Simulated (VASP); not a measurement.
Level of theory: modified Becke-Johnson potential (mBJ) with spin-orbit coupling, VASP's PBE PAW potentials (set 64) (plane waves; VASP).

Input for VASP

### KPOINTS
```
Automatic mesh
0
Gamma
4 6 6
0 0 0
```

INCAR:
```
MAGMOM = 12*0
METAGGA = MBJ
NELM = 200   ! most electronic steps
LORBIT = 11   ! lm-projected
ISMEAR = 0   ! Gaussian
LSORBIT = .True.
SYSTEM = GaP
LWAVE = .False.
LMAXMIX = 4   ! l cut-off of mixed one-centre charges
ISIF = 0
LASPH = .True.   ! aspherical one-centre terms
ALGO = Normal
PREC = Accurate
EDIFF = 1E-6   ! SCF stop (eV)
GGA_COMPAT = .False.
ENCUT = 400
LREAL = .False.
SIGMA = 0.05
LMIXTAU = .True.
LCHARG = .False.
```

**KPOINTS_OPT**
```
k-points along high-symmetry lines
15
Line-mode
Reciprocal
  0.000000   0.000000   0.000000 ! GAMMA
  0.500000   0.500000   0.000000 ! S

  0.000000   0.000000   0.000000 ! GAMMA
  0.000000   0.000000   0.500000 ! Z

  0.000000   0.000000   0.000000 ! GAMMA
  0.500000   0.000000   0.000000 ! X

  0.000000   0.000000   0.000000 ! GAMMA
  0.000000   0.500000   0.000000 ! Y

  0.000000   0.000000   0.000000 ! GAMMA
  0.500000   0.000000   0.500000 ! U

  0.000000   0.000000   0.000000 ! GAMMA
  0.000000   0.500000   0.500000 ! T

  0.500000   0.500000   0.000000 ! S
  0.500000   0.500000   0.500000 ! R

  0.000000   0.000000   0.500000 ! Z
  0.500000   0.500000   0.500000 ! R
```

### POSCAR
```
GaP
11.0538410
  0.4999999780   0.0000000000   0.0000000000
  0.0000000000   0.3549853315   0.0000000000
  0.0000000000   0.0000000000   0.3448879011
Ga P
2 2
direct
  0.9982062609   0.0000000000   0.0000000000
  0.4982062609   0.5000000000   0.5000000000
  0.2517937391   0.0000000000   0.5000000000
  0.7517937391   0.5000000000   0.0000000000
```

POTCAR, in this order: Ga_d P (PBE.64 set). Program: vasp_ncl.

The resulting files:

OSZICAR:
```
       N       E                     dE             d eps       ncg     rms          rms(c)
DAV:   1     0.553742294027E+03    0.55374E+03   -0.14350E+04  5936   0.204E+03
DAV:   2     0.303031009978E+03   -0.25071E+03   -0.24339E+03  6124   0.503E+02
DAV:   3     0.262096697760E+03   -0.40934E+02   -0.39492E+02  6536   0.157E+02
DAV:   4     0.259766710835E+03   -0.23300E+01   -0.23181E+01  6896   0.379E+01
DAV:   5     0.259692003365E+03   -0.74707E-01   -0.74562E-01  7584   0.654E+00    0.766E+00
DAV:   6     0.260769280512E+03    0.10773E+01   -0.17549E+01  6192   0.489E+01    0.550E+00
DAV:   7     0.261202531286E+03    0.43325E+00   -0.26313E+01  6076   0.241E+01    0.473E+00
DAV:   8     0.258015608102E+03   -0.31869E+01   -0.12519E+01  6048   0.158E+01    0.390E+00
DAV:   9     0.260393060487E+03    0.23775E+01   -0.22682E+00  6252   0.691E+00    0.278E+00
DAV:  10     0.261699938272E+03    0.13069E+01   -0.18049E+00  6028   0.683E+00    0.253E+00
DAV:  11     0.262319563855E+03    0.61963E+00   -0.57260E-01  6616   0.375E+00    0.393E+00
DAV:  12     0.262231875343E+03   -0.87689E-01   -0.14485E-01  6032   0.271E+00    0.428E+00
DAV:  13     0.262167428611E+03   -0.64447E-01   -0.11094E-02  6924   0.633E-01    0.450E+00
DAV:  14     0.262489805541E+03    0.32238E+00   -0.80775E-02  5792   0.274E+00    0.317E+00
DAV:  15     0.263825901326E+03    0.13361E+01   -0.34447E-01  5760   0.443E+00    0.726E+00
DAV:  16     0.265013194057E+03    0.11873E+01   -0.22050E-01  6600   0.359E+00    0.106E+01
DAV:  17     0.263795232711E+03   -0.12180E+01   -0.67495E-01  5708   0.718E+00    0.309E+00
DAV:  18     0.263394804265E+03   -0.40043E+00   -0.10085E-01  7364   0.159E+00    0.115E+00
DAV:  19     0.263220842856E+03   -0.17396E+00   -0.22218E-02  5976   0.103E+00    0.434E-01
DAV:  20     0.263187372155E+03   -0.33471E-01   -0.36160E-02  5912   0.122E+00    0.439E-01
DAV:  21     0.263126536943E+03   -0.60835E-01   -0.77024E-03  6180   0.540E-01    0.311E-01
DAV:  22     0.263078237373E+03   -0.48300E-01   -0.77472E-04  7784   0.180E-01    0.123E-01
DAV:  23     0.263039338062E+03   -0.38899E-01   -0.49485E-04  6060   0.119E-01    0.399E-02
DAV:  24     0.263009291844E+03   -0.30046E-01   -0.68213E-04  6676   0.145E-01    0.139E-01
DAV:  25     0.262999802545E+03   -0.94893E-02   -0.12919E-04  6164   0.937E-02    0.177E-01
DAV:  26     0.263017826187E+03    0.18024E-01   -0.12943E-05  7260   0.522E-02    0.847E-02
DAV:  27     0.263028921831E+03    0.11096E-01   -0.21020E-05  5972   0.437E-02    0.436E-02
DAV:  28     0.263034235098E+03    0.53133E-02   -0.15524E-05  5868   0.243E-02    0.252E-02
DAV:  29     0.263036697783E+03    0.24627E-02   -0.10542E-06  4788   0.809E-03    0.181E-02
DAV:  30     0.263038185327E+03    0.14875E-02   -0.75543E-07  3448   0.633E-03    0.144E-02
DAV:  31     0.263040947782E+03    0.27625E-02   -0.25531E-06  5580   0.909E-03    0.771E-03
DAV:  32     0.263042196989E+03    0.12492E-02   -0.75481E-07  3856   0.648E-03    0.436E-03
DAV:  33     0.263042876610E+03    0.67962E-03   -0.45717E-07  2972   0.704E-03    0.197E-03
DAV:  34     0.263043518445E+03    0.64184E-03   -0.31836E-07  2984   0.497E-03    0.142E-03
DAV:  35     0.263043345467E+03   -0.17298E-03   -0.30148E-07  2960   0.577E-03    0.506E-04
DAV:  36     0.263043397848E+03    0.52381E-04   -0.53731E-08  2956   0.209E-03    0.639E-04
DAV:  37     0.263043341461E+03   -0.56387E-04   -0.17714E-08  2948   0.128E-03    0.933E-04
DAV:  38     0.263043214000E+03   -0.12746E-03   -0.81740E-09  2956   0.839E-04    0.604E-04
DAV:  39     0.263043161295E+03   -0.52706E-04   -0.27161E-09  2948   0.520E-04    0.291E-04
DAV:  40     0.263043143329E+03   -0.17966E-04   -0.16405E-09  2940   0.380E-04    0.102E-04
DAV:  41     0.263043140467E+03   -0.28619E-05   -0.64219E-10  2944   0.278E-04    0.411E-05
DAV:  42     0.263043132216E+03   -0.82503E-05   -0.82930E-10  2936   0.202E-04    0.206E-05
DAV:  43     0.263043130367E+03   -0.18499E-05   -0.22030E-10  2936   0.128E-04    0.454E-05
DAV:  44     0.263043136742E+03    0.63759E-05   -0.88828E-11  2936   0.774E-05    0.215E-05
DAV:  45     0.263043140053E+03    0.33105E-05   -0.48013E-11  2932   0.620E-05    0.845E-06
DAV:  46     0.263043140895E+03    0.84234E-06   -0.27732E-11  2924   0.444E-05
   1 F= 0.26304314E+03 E0= 0.26304314E+03  d E =-.566033E-11  mag=    -0.0000     0.0000     0.0000
       N       E                     dE             ncg
       N       E                     dE             ncg
```

OUTCAR:
```
------------------------ aborting loop because EDIFF is reached ----------------------------------------
  volume of cell :       82.68
      direct lattice vectors                 reciprocal lattice vectors
     5.526920257  0.000000000  0.000000000     0.180932591  0.000000000  0.000000000
     0.000000000  3.923951411  0.000000000     0.000000000  0.254845154  0.000000000
     0.000000000  0.000000000  3.812336022     0.000000000  0.000000000  0.262306364
  FREE ENERGIE OF THE ION-ELECTRON SYSTEM (eV)
  ---------------------------------------------------
  free  energy   TOTEN  =       263.0431408952 eV

  energy  without entropy=      263.0431408953  energy(sigma->0) =      263.04314090

     CMBJ =    1.0000

     CMBJA=   -0.0120

     CMBJB=    1.0230

     CMBJE=    0.5000

    CMBJ =    1.2179

 total charge

# of ion       s       p       d       tot
------------------------------------------
    1        0.739   0.691  10.018  11.448
    2        0.739   0.691  10.018  11.448
    3        0.992   1.568   0.000   2.560
    4        0.992   1.568   0.000   2.560
--------------------------------------------------
tot          3.461   4.518  20.036  28.016

 magnetization (x)

# of ion       s       p       d       tot
------------------------------------------
    1        0.000  -0.000  -0.000  -0.000
    2        0.000   0.000   0.000   0.000
    3        0.000   0.000   0.000   0.000
    4        0.000   0.000   0.000   0.000
--------------------------------------------------
tot          0.000  -0.000  -0.000  -0.000

 magnetization (y)

# of ion       s       p       d       tot
------------------------------------------
    1        0.000   0.000   0.000   0.000
    2        0.000   0.000   0.000   0.000
    3        0.000   0.000   0.000   0.000
    4        0.000   0.000   0.000   0.000
--------------------------------------------------
tot          0.000   0.000   0.000   0.000

 magnetization (z)

# of ion       s       p       d       tot
------------------------------------------
    1        0.000  -0.000   0.000  -0.000
    2        0.000  -0.000   0.000  -0.000
    3        0.000   0.000   0.000   0.000
    4        0.000   0.000   0.000   0.000
--------------------------------------------------
tot          0.000  -0.000   0.000  -0.000

 Ion:    1  E_soc:     -0.0107563

 Ion:    2  E_soc:     -0.0107563

 Ion:    3  E_soc:     -0.0008698

 Ion:    4  E_soc:     -0.0008698
```
(Selected blocks of OUTCAR.)

OUTCAR:
```
 val. band max:        4.4406233956   @ k =   0.0000   0.0000   0.0000

 cond. band min:       6.6879903155   @ k =   0.0000   0.0000   0.0000


 Fermi energy:         4.6489478342

 k-point     1 :       0.0000    0.0000    0.0000
  band No.  band energies     occupation
      1     -10.5701      1.00000
      2     -10.5701      1.00000
      3     -10.5296      1.00000
      4     -10.5296      1.00000
      5     -10.5266      1.00000
      6     -10.5266      1.00000
      7     -10.4979      1.00000
      8     -10.4979      1.00000
      9     -10.1208      1.00000
     10     -10.1208      1.00000
     11     -10.1168      1.00000
     12     -10.1168      1.00000
     13     -10.0239      1.00000
     14     -10.0239      1.00000
     15     -10.0237      1.00000
     16     -10.0237      1.00000
     17     -10.0220      1.00000
     18     -10.0220      1.00000
     19     -10.0080      1.00000
     20     -10.0080      1.00000
     21      -7.7905      1.00000
     22      -7.7905      1.00000
     23      -5.0594      1.00000
     24      -5.0594      1.00000
     25      -1.9876      1.00000
     26      -1.9876      1.00000
     27       1.7265      1.00000
     28       1.7265      1.00000
     29       2.0650      1.00000
     30       2.0650      1.00000
     31       4.1967      1.00000
     32       4.1967      1.00000
     33       4.2648      1.00000
     34       4.2648      1.00000
     35       4.4406      1.00000
     36       4.4406      1.00000
     37       6.6880      0.00000
     38       6.6880      0.00000
     39       7.0431      0.00000
     40       7.0431      0.00000
     41       7.1817      0.00000
     42       7.1817      0.00000
     43       8.7159      0.00000
     44       8.7159      0.00000

 k-point     2 :       0.2500    0.0000    0.0000
  band No.  band energies     occupation
      1     -10.5642      1.00000
      2     -10.5642      1.00000
      3     -10.5353      1.00000
      4     -10.5353      1.00000
...
```

mBJ is a potential without an energy functional, so only the levels count.

The compound is GaP in the zinc blende structure. This cell is bulk without vacuum, strained as in a (110) film by about +2 % along both in-plane axes. It holds two primitive cells, so one of the primitive cell's X points folds onto Γ: band edges that both stand at Γ here don't show that the gap is direct. Unstrained GaP has an indirect gap, with its conduction band minimum near X.
